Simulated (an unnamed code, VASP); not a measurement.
# BeGa2 in two plane-wave programs, part 2 of 2

Aim: how closely do two programs agree when they are given the same cell, functional and k mesh? The cell is generated by rule, not measured, and may not be a known phase. The cell is taken from a series of runs on this material, whose earlier steps may have relaxed, scaled, displaced or heated it; both programs get it as it stands.

VASP 6.6.1 and the unnamed code.

So far: The starting structure; the unnamed code: zone-centre phonons, LDA.

## (3) VASP: zone-centre phonons, LDA

Level of this step: LDA; plane waves and PAW (Be, Ga_d); invented cell (VASP).

The same cell, functional (in two slightly different forms), mesh and smearing now go to VASP, with its own data sets.

Lines of VASP's logs that name or quote its potential files are left out.

Input file INCAR:

```
SYSTEM = BeGa2
PREC = Accurate
ENCUT = 600
EDIFF = 1E-08
NELM = 120
ISMEAR = 1
SIGMA = 0.2
LREAL = .FALSE.
ALGO = Normal
GGA = PW92
NBANDS = 20
LORBIT = 11
LWAVE = .FALSE.
LCHARG = .FALSE.
ISIF = 2
IBRION = 8
LASPH = .TRUE.
GGA_COMPAT = .FALSE.
KPAR = 2
```

Input file POSCAR:

```
BeGa2
1.0
    0.0000000000      2.7634500922      2.7631454715
    2.7628845838      0.0000000000      2.7631454715
    2.7628845838      2.7634500922      0.0000000000
Be Ga
1 2
Direct
    0.0000000000      0.0000000000      0.0000000000
    0.2500000000      0.2500000000      0.2500000000
    0.7500000000      0.7500000000      0.7500000000
```

Input file KPOINTS:

```
Automatic mesh
0
Gamma
14 14 14
0 0 0
```

PAW data sets: Be and Ga_d (LDA family, release 64).

On the command line:

```sh
> mpirun -np 2 vasp_std
```

What it wrote:

```text
[banner, memory and clock lines left out]
running    2 mpi-ranks, on    1 nodes
 distrk:  each k-point on    1 cores,    2 groups
 distr:  one band on    1 cores,    1 groups

 POSCAR found type information on POSCAR BeGa
 POSCAR found :  2 types and       3 ions
|                                                                             |
|               ----> ADVICE to this user running VASP <----                  |
|                                                                             |
|     You enforced a specific xc type in the INCAR file but a different       |
|     [... a line on the potential file left out ...]
|     I HOPE YOU KNOW WHAT YOU ARE DOING!                                     |
|                                                                             |

 LDA part: xc-table for (Slater(with rela. corr.)+PW92), standard interpolation
 POSCAR, INCAR and KPOINTS ok, starting setup
 FFT: planning ... GRIDC
 FFT: planning ... GRID_SOFT
 FFT: planning ... GRID
 WAVECAR not read
 entering main loop
       N       E                     dE             d eps       ncg     rms          rms(c)
DAV:   1     0.152909205826E+03    0.15291E+03   -0.15706E+04 17556   0.280E+03
DAV:   2     0.204498194387E+01   -0.15086E+03   -0.14695E+03 17628   0.434E+02
DAV:   3    -0.114931885670E+02   -0.13538E+02   -0.13394E+02 19360   0.107E+02
DAV:   4    -0.117386063237E+02   -0.24542E+00   -0.24484E+00 20208   0.154E+01
DAV:   5    -0.117427806901E+02   -0.41744E-02   -0.41732E-02 19780   0.198E+00    0.299E+00
DAV:   6    -0.112659995063E+02    0.47678E+00   -0.82879E-01 23884   0.123E+01    0.121E+00
DAV:   7    -0.112036342604E+02    0.62365E-01   -0.18042E-01 21900   0.242E+00    0.398E-01
DAV:   8    -0.111998916801E+02    0.37426E-02   -0.12084E-02 19524   0.146E+00    0.172E-01
DAV:   9    -0.111993953124E+02    0.49637E-03   -0.99816E-04 21132   0.447E-01    0.242E-02
DAV:  10    -0.111993809815E+02    0.14331E-04   -0.22534E-04 22316   0.208E-01    0.875E-03
DAV:  11    -0.111993771631E+02    0.38183E-05   -0.15482E-05 22080   0.569E-02    0.159E-03
DAV:  12    -0.111993771384E+02    0.24748E-07   -0.17284E-06 25380   0.110E-02    0.629E-04
DAV:  13    -0.111993771222E+02    0.16193E-07   -0.95818E-08 19072   0.277E-03    0.951E-05
DAV:  14    -0.111993771213E+02    0.88767E-09   -0.58624E-09 12416   0.880E-04
   1 F= -.11199377E+02 E0= -.11198302E+02  d E =-.322469E-02
 Linear response reoptimize wavefunctions to high precision
DAV:   1    -0.111993771214E+02   -0.12733E-09   -0.14305E-09 13848   0.406E-04
DAV:   2    -0.111993771215E+02   -0.21828E-10   -0.15236E-10 11308   0.117E-04
 Linear response DOF=           6
 Linear response progress:
  Degree of freedom:   1/  6
       N       E                     dE             d eps       ncg     rms          rms(c)
RMM:   1    -0.119458058456E-01   -0.11946E-01   -0.33489E-03 38827   0.746E-01
RMM:   2    -0.112102367261E-01    0.73557E-03   -0.69775E-04 27793   0.236E-01    0.811E-02
RMM:   3    -0.110479036365E-01    0.16233E-03   -0.25416E-04 29166   0.101E-01    0.376E-02
RMM:   4    -0.111912817601E-01   -0.14338E-03   -0.18177E-04 31556   0.708E-02    0.250E-03
RMM:   5    -0.111866032495E-01    0.46785E-05   -0.61561E-06 31432   0.166E-02    0.126E-03
RMM:   6    -0.111889005164E-01   -0.22973E-05   -0.26797E-07 32446   0.481E-03    0.143E-04
RMM:   7    -0.111881883012E-01    0.71222E-06    0.37809E-07 32814   0.143E-03    0.933E-05
RMM:   8    -0.111884367977E-01   -0.24850E-06    0.51605E-07 33292   0.521E-04    0.208E-05
RMM:   9    -0.111882874621E-01    0.14934E-06    0.57447E-07 32469   0.212E-04    0.100E-05
RMM:  10    -0.111883567248E-01   -0.69263E-07    0.53866E-07 32812   0.101E-04    0.140E-06
RMM:  11    -0.111883534611E-01    0.32637E-08    0.54393E-07 33292   0.554E-05    0.795E-07
RMM:  12    -0.111883591229E-01   -0.56618E-08    0.51725E-07 31615   0.399E-05    0.162E-07
RMM:  13    -0.111883625443E-01   -0.34214E-08    0.48458E-07 25203   0.350E-05    0.601E-08
 first order change of Fermi-energy   0.27560E-03
 force on displaced ion       1 direction 1 :  -4.797   0.000   0.000
 Linear response progress:
  Degree of freedom:   2/  6
       N       E                     dE             d eps       ncg     rms          rms(c)
RMM:   1    -0.119450752789E-01   -0.11945E-01   -0.33268E-03 38821   0.746E-01
RMM:   2    -0.112088506836E-01    0.73622E-03   -0.69851E-04 27797   0.236E-01    0.811E-02
RMM:   3    -0.110468620406E-01    0.16199E-03   -0.25580E-04 29166   0.101E-01    0.376E-02
RMM:   4    -0.111904938626E-01   -0.14363E-03   -0.18267E-04 31557   0.708E-02    0.249E-03
RMM:   5    -0.111858089002E-01    0.46850E-05   -0.69100E-06 31439   0.166E-02    0.126E-03
RMM:   6    -0.111882125943E-01   -0.24037E-05   -0.21114E-06 32463   0.481E-03    0.143E-04
RMM:   7    -0.111875178189E-01    0.69478E-06   -0.16447E-06 32787   0.144E-03    0.934E-05
RMM:   8    -0.111878021146E-01   -0.28430E-06   -0.18623E-06 33294   0.525E-04    0.206E-05
RMM:   9    -0.111876568655E-01    0.14525E-06   -0.18397E-06 32498   0.215E-04    0.101E-05
RMM:  10    -0.111877255505E-01   -0.68685E-07   -0.18698E-06 32794   0.103E-04    0.139E-06
RMM:  11    -0.111877192609E-01    0.62896E-08   -0.18338E-06 33292   0.572E-05    0.852E-07
RMM:  12    -0.111877191786E-01    0.82234E-10   -0.18040E-06 31607   0.417E-05    0.177E-07
RMM:  13    -0.111877074510E-01    0.11728E-07   -0.16777E-06 25495   0.367E-05    0.541E-08
 first order change of Fermi-energy   0.24079E-03
 force on displaced ion       1 direction 2 :   0.000  -4.797   0.000
 Linear response progress:
  Degree of freedom:   3/  6
       N       E                     dE             d eps       ncg     rms          rms(c)
RMM:   1    -0.119465596112E-01   -0.11947E-01   -0.33496E-03 38855   0.746E-01
RMM:   2    -0.112107168683E-01    0.73584E-03   -0.70379E-04 27783   0.237E-01    0.811E-02
RMM:   3    -0.110478574150E-01    0.16286E-03   -0.25427E-04 29171   0.101E-01    0.376E-02
RMM:   4    -0.111912580318E-01   -0.14340E-03   -0.18163E-04 31562   0.708E-02    0.249E-03
RMM:   5    -0.111866049966E-01    0.46530E-05   -0.62908E-06 31434   0.167E-02    0.126E-03
RMM:   6    -0.111889066742E-01   -0.23017E-05   -0.44508E-07 32440   0.482E-03    0.143E-04
RMM:   7    -0.111882106783E-01    0.69600E-06    0.74574E-08 32822   0.144E-03    0.935E-05
RMM:   8    -0.111884684519E-01   -0.25777E-06    0.93304E-08 33298   0.524E-04    0.206E-05
RMM:   9    -0.111883275351E-01    0.14092E-06    0.93801E-08 32502   0.214E-04    0.981E-06
RMM:  10    -0.111883927165E-01   -0.65181E-07    0.85462E-08 32813   0.103E-04    0.141E-06
RMM:  11    -0.111883895989E-01    0.31175E-08    0.88296E-08 33333   0.571E-05    0.794E-07
 first order change of Fermi-energy   0.24156E-03
 force on displaced ion       1 direction 3 :   0.000   0.000  -4.797
 Linear response progress:
  Degree of freedom:   4/  6
       N       E                     dE             d eps       ncg     rms          rms(c)
RMM:   1    -0.167094758291E+00   -0.16709E+00    0.10932E-01 38310   0.708E+00
RMM:   2    -0.166607603141E+00    0.48716E-03   -0.30677E-02 55170   0.135E+00    0.463E-02
RMM:   3    -0.166753512559E+00   -0.14591E-03   -0.31894E-03 56544   0.435E-01    0.292E-02
RMM:   4    -0.166849111052E+00   -0.95598E-04   -0.69560E-04 58852   0.166E-01    0.385E-03
RMM:   5    -0.166848112922E+00    0.99813E-06   -0.78404E-05 59997   0.559E-02    0.228E-03
RMM:   6    -0.166847442185E+00    0.67074E-06   -0.20493E-05 60327   0.214E-02    0.538E-04
RMM:   7    -0.166847405902E+00    0.36282E-07   -0.83165E-06 61049   0.867E-03    0.290E-04
RMM:   8    -0.166846106616E+00    0.12993E-05   -0.15480E-06 60381   0.369E-03    0.495E-05
RMM:   9    -0.166846099981E+00    0.66347E-08   -0.70445E-07 61330   0.174E-03    0.200E-05
RMM:  10    -0.166846210243E+00   -0.11026E-06   -0.19390E-07 60855   0.897E-04    0.777E-06
RMM:  11    -0.166846249942E+00   -0.39698E-07   -0.16358E-07 61231   0.532E-04    0.531E-06
RMM:  12    -0.166846299816E+00   -0.49875E-07   -0.49270E-08 61188   0.369E-04    0.251E-06
RMM:  13    -0.166846279683E+00    0.20133E-07   -0.57132E-08 59896   0.291E-04    0.215E-06
RMM:  14    -0.166846292067E+00   -0.12384E-07   -0.53957E-08 61732   0.255E-04    0.243E-07
RMM:  15    -0.166846292935E+00   -0.86758E-09   -0.50801E-08 58453   0.237E-04    0.478E-07
 first order change of Fermi-energy   0.61275E-03
 force on displaced ion       2 direction 1 :  -3.969  -0.000   0.000
 Linear response progress:
  Degree of freedom:   5/  6
       N       E                     dE             d eps       ncg     rms          rms(c)
RMM:   1    -0.167093887910E+00   -0.16709E+00    0.10937E-01 38310   0.708E+00
RMM:   2    -0.166609495223E+00    0.48439E-03   -0.30685E-02 55158   0.135E+00    0.463E-02
RMM:   3    -0.166751977114E+00   -0.14248E-03   -0.31776E-03 56518   0.435E-01    0.292E-02
RMM:   4    -0.166848665075E+00   -0.96688E-04   -0.69963E-04 58870   0.166E-01    0.385E-03
RMM:   5    -0.166847567301E+00    0.10978E-05   -0.79365E-05 59983   0.560E-02    0.227E-03
RMM:   6    -0.166846811826E+00    0.75548E-06   -0.18584E-05 60354   0.214E-02    0.537E-04
RMM:   7    -0.166846882012E+00   -0.70186E-07   -0.72796E-06 61000   0.868E-03    0.289E-04
RMM:   8    -0.166845696100E+00    0.11859E-05   -0.12984E-06 60385   0.370E-03    0.489E-05
RMM:   9    -0.166845691391E+00    0.47092E-08   -0.42204E-07 61303   0.174E-03    0.196E-05
RMM:  10    -0.166845816978E+00   -0.12559E-06   -0.11483E-07 60729   0.899E-04    0.763E-06
RMM:  11    -0.166845856366E+00   -0.39389E-07   -0.76766E-08 61177   0.530E-04    0.514E-06
RMM:  12    -0.166845908905E+00   -0.52539E-07   -0.59253E-08 61310   0.365E-04    0.188E-06
RMM:  13    -0.166845893348E+00    0.15557E-07   -0.51284E-08 60518   0.287E-04    0.205E-06
RMM:  14    -0.166845905505E+00   -0.12157E-07   -0.45064E-08 61615   0.250E-04    0.209E-07
RMM:  15    -0.166845905864E+00   -0.35887E-09   -0.41650E-08 58206   0.232E-04    0.457E-07
 first order change of Fermi-energy   0.61577E-03
 force on displaced ion       2 direction 2 :  -0.000  -3.963  -0.000
 Linear response progress:
  Degree of freedom:   6/  6
       N       E                     dE             d eps       ncg     rms          rms(c)
RMM:   1    -0.167091771446E+00   -0.16709E+00    0.10958E-01 38310   0.708E+00
RMM:   2    -0.166609172748E+00    0.48260E-03   -0.30690E-02 55214   0.135E+00    0.463E-02
RMM:   3    -0.166754100680E+00   -0.14493E-03   -0.32057E-03 56556   0.436E-01    0.292E-02
RMM:   4    -0.166848900931E+00   -0.94800E-04   -0.69962E-04 58861   0.166E-01    0.387E-03
RMM:   5    -0.166848042838E+00    0.85809E-06   -0.79511E-05 59962   0.561E-02    0.227E-03
RMM:   6    -0.166847105735E+00    0.93710E-06   -0.18961E-05 60329   0.214E-02    0.546E-04
RMM:   7    -0.166847173198E+00   -0.67463E-07   -0.76438E-06 61023   0.867E-03    0.294E-04
RMM:   8    -0.166845929510E+00    0.12437E-05   -0.13794E-06 60329   0.367E-03    0.503E-05
RMM:   9    -0.166845909799E+00    0.19712E-07   -0.41878E-07 61412   0.171E-03    0.199E-05
RMM:  10    -0.166846046719E+00   -0.13692E-06   -0.14254E-07 60840   0.871E-04    0.793E-06
RMM:  11    -0.166846086350E+00   -0.39632E-07   -0.87466E-08 61182   0.506E-04    0.520E-06
RMM:  12    -0.166846140099E+00   -0.53749E-07   -0.56418E-08 61225   0.343E-04    0.213E-06
RMM:  13    -0.166846121422E+00    0.18677E-07   -0.40533E-08 60442   0.265E-04    0.207E-06
RMM:  14    -0.166846134287E+00   -0.12864E-07   -0.38113E-08 61622   0.229E-04    0.256E-07
RMM:  15    -0.166846135471E+00   -0.11843E-08   -0.35383E-08 58055   0.211E-04    0.449E-07
 first order change of Fermi-energy   0.61599E-03
 force on displaced ion       2 direction 3 :  -0.000  -0.000  -3.965
 Linear response finished
```

OUTCAR, selected parts (step 3):

```text
ion  position               nearest neighbor table
   1  0.000  0.000  0.000-   3 2.39   3 2.39   3 2.39   2 2.39   3 2.39   2 2.39   2 2.39   2 2.39

  LATTYP: Found a face centered orthorhombic cell.
 ALAT       =     5.5257691676
 B/A-ratio  =     1.0000944258
 C/A-ratio  =     1.0002046804

 Subroutine GETGRP returns: Found  8 space group operations
 (whereof  8 operations were pure point group operations)

The static configuration has the point symmetry D_2h.

 Found    428 irreducible k-points:

   k-points           NKPTS =    428   k-points in BZ     NKDIM =    428   number of bands    NBANDS=     20

   dimension x,y,z NGX =    32 NGY =   32 NGZ =   32
   dimension x,y,z NGXF=    64 NGYF=   64 NGZF=   64

   ENCUT  =  600.0 eV  44.10 Ry    6.64 a.u.   7.81  7.80  7.80*2*pi/ulx,y,z

   NELECT =      28.0000    total number of electrons

 k-points in reciprocal lattice and weights: Automatic mesh
   0.00000000  0.00000000  0.00000000       0.000
   0.07142857  0.00000000  0.00000000       0.003
   0.14285714  0.00000000  0.00000000       0.003
   0.21428571 -0.00000000  0.00000000       0.003
   0.28571429  0.00000000  0.00000000       0.003
   0.35714286  0.00000000  0.00000000       0.003
   0.42857143 -0.00000000  0.00000000       0.003
   0.50000000  0.00000000  0.00000000       0.001
   0.07142857  0.07142857  0.00000000       0.001
[...]
-0.07142857  0.42857143  0.50000000       0.001
   0.00000000  0.50000000  0.50000000       0.000

 average (electrostatic) potential at core
       1 -30.9294       2 -65.2923       3 -65.2923

  Total        0.0656933      0.0640424      0.0649335      0.0000000      0.0000000      0.0000000
  in kB        2.4944996      2.4318142      2.4656484      0.0000000      0.0000000      0.0000000
  external PRESSURE =       2.4639874 kB  Pullay stress =       0.0000000 kB

  energy-cutoff  :      600.00
  volume of cell :       42.19
      direct lattice vectors                 reciprocal lattice vectors
     0.000000000  2.763450092  2.763145472    -0.180970281  0.180933248  0.180953195
     2.762884584  0.000000000  2.763145472     0.180970281 -0.180933248  0.180953195
     2.762884584  2.763450092  0.000000000     0.180970281  0.180933248 -0.180953195

 POSITION                                       TOTAL-FORCE (eV/Angst)
 -----------------------------------------------------------------------------------
      0.00000      0.00000      0.00000         0.000000      0.000000     -0.000000
      1.38144      1.38173      1.38157        -0.000000     -0.000000      0.000000
      4.14433      4.14518      4.14472         0.000000      0.000000     -0.000000
 -----------------------------------------------------------------------------------
    total drift:                               -0.000000     -0.000000      0.000000

 Eigenvectors and eigenvalues of the dynamical matrix
 ----------------------------------------------------

   1 f  =   11.764806 THz    73.920456 2PiTHz  392.431684 cm-1    48.655306 meV
             X         Y         Z           dx          dy          dz
      0.000000  0.000000  0.000000    -0.000000   -0.969453   -0.000000
      1.381442  1.381725  1.381573     0.000000    0.173436    0.000000
      4.144327  4.145175  4.144718     0.000000    0.173436    0.000000

   2 f  =   11.764729 THz    73.919974 2PiTHz  392.429126 cm-1    48.654989 meV
             X         Y         Z           dx          dy          dz
      0.000000  0.000000  0.000000    -0.969431    0.000000   -0.000000
      1.381442  1.381725  1.381573     0.173498   -0.000000   -0.000000
      4.144327  4.145175  4.144718     0.173498   -0.000000    0.000000

   3 f  =   11.764536 THz    73.918760 2PiTHz  392.422684 cm-1    48.654190 meV
             X         Y         Z           dx          dy          dz
      0.000000  0.000000  0.000000    -0.000000   -0.000000    0.969463
      1.381442  1.381725  1.381573     0.000000    0.000000   -0.173409
      4.144327  4.145175  4.144718     0.000000    0.000000   -0.173409

   4 f  =    4.414879 THz    27.739504 2PiTHz  147.264517 cm-1    18.258465 meV
             X         Y         Z           dx          dy          dz
      0.000000  0.000000  0.000000     0.000000    0.000000   -0.000000
      1.381442  1.381725  1.381573    -0.707107    0.000000   -0.000000
      4.144327  4.145175  4.144718     0.707107   -0.000000    0.000000

   5 f  =    4.413055 THz    27.728044 2PiTHz  147.203677 cm-1    18.250922 meV
             X         Y         Z           dx          dy          dz
      0.000000  0.000000  0.000000    -0.000000   -0.000000   -0.000000
      1.381442  1.381725  1.381573    -0.000000   -0.000000    0.707107
      4.144327  4.145175  4.144718     0.000000    0.000000   -0.707107

   6 f  =    4.410724 THz    27.713397 2PiTHz  147.125918 cm-1    18.241281 meV
             X         Y         Z           dx          dy          dz
      0.000000  0.000000  0.000000     0.000000   -0.000000   -0.000000
      1.381442  1.381725  1.381573     0.000000    0.707107    0.000000
      4.144327  4.145175  4.144718    -0.000000   -0.707107   -0.000000

   7 f/i=    0.012528 THz     0.078714 2PiTHz    0.417878 cm-1     0.051810 meV
             X         Y         Z           dx          dy          dz
      0.000000  0.000000  0.000000     0.245363   -0.000000   -0.000000
      1.381442  1.381725  1.381573     0.685492   -0.000000   -0.000000
      4.144327  4.145175  4.144718     0.685492   -0.000000   -0.000000

   8 f/i=    0.013577 THz     0.085307 2PiTHz    0.452879 cm-1     0.056150 meV
             X         Y         Z           dx          dy          dz
      0.000000  0.000000  0.000000    -0.000000   -0.245276   -0.000000
      1.381442  1.381725  1.381573    -0.000000   -0.685507   -0.000000
      4.144327  4.145175  4.144718    -0.000000   -0.685507   -0.000000

   9 f/i=    0.014054 THz     0.088306 2PiTHz    0.468805 cm-1     0.058124 meV
             X         Y         Z           dx          dy          dz
      0.000000  0.000000  0.000000    -0.000000    0.000000   -0.245237
      1.381442  1.381725  1.381573    -0.000000    0.000000   -0.685514
      4.144327  4.145175  4.144718    -0.000000    0.000000   -0.685514

 ELASTIC MODULI CONTR FROM IONIC RELAXATION (kBar)
 Direction    XX          YY          ZZ          XY          YZ          ZX
 --------------------------------------------------------------------------------
 XX           0.0000      0.0000      0.0000      0.0000      0.0000      0.0000
 YY           0.0000      0.0000      0.0000      0.0000      0.0000      0.0000
 ZZ           0.0000      0.0000      0.0000      0.0000      0.0000      0.0000
 XY           0.0000      0.0000      0.0000   -150.3562     -0.0000      0.0000
 YZ           0.0000      0.0000      0.0000     -0.0000   -144.6156      0.0000
 ZX           0.0000      0.0000      0.0000      0.0000      0.0000   -142.6164
 --------------------------------------------------------------------------------
```

## (4) Side by side

Known differences besides the potentials themselves: the data sets hold 30 valence electrons in the unnamed code (on norm-conserving files, of PseudoDojo where its log says so) and 28 in VASP; the cutoff is 1197.3 eV in the unnamed code and 600 eV in VASP; VASP's log shows a relativistic correction to its local exchange, the unnamed code's none. Total energies have different zeros and are not compared.

The two programs side by side:

```
                  quantity  unnamed  VASP  difference
optical mode 1 to 3 (cm⁻¹)   146.6  147.1     -0.36 %
optical mode 4 to 6 (cm⁻¹)   390.3  392.4     -0.53 %
```

Modes are paired by rising frequency, not by their patterns, so a pair may set unlike modes beside each other; they are those without the splitting of longitudinal modes.

## (5) Results

```
r.m.s. difference of the optical zone-centre modes, each program's sorted by frequency (zone-centre phonons, LDA) : 1.5 cm⁻¹
difference in optical mode 4 to 6 (zone-centre phonons, LDA)                                                      : -0.5 %
```

The r.m.s. difference of the optical zone-centre modes, each program's sorted by frequency is 1.5 cm⁻¹ (zone-centre phonons, LDA). The data sets hold unlike numbers of valence electrons (30 in the unnamed code and 28 in VASP), so part of the differences may come from the potentials. Among the rows given in per cent, the largest difference of the zone-centre phonons, LDA pair is in optical mode 4 to 6, -0.5 %. How closely two codes agree says nothing of how well the functional describes the real material.

[Lines on the potential files, build, host, timing and source positions are cut from VASP's logs without a mark.]

[Logs are printed without paths, hosts, clocks, repeated set-up lines and the standing remarks that a program may print on its own settings, such as how far it seeks lower states.]

[Hosts, paths, dates, database ids (printed as entryN), source tags and the programs' standing remarks are cut or masked in the printed files.]

[VASP runs that did not converge can be left out without a line of their own.]
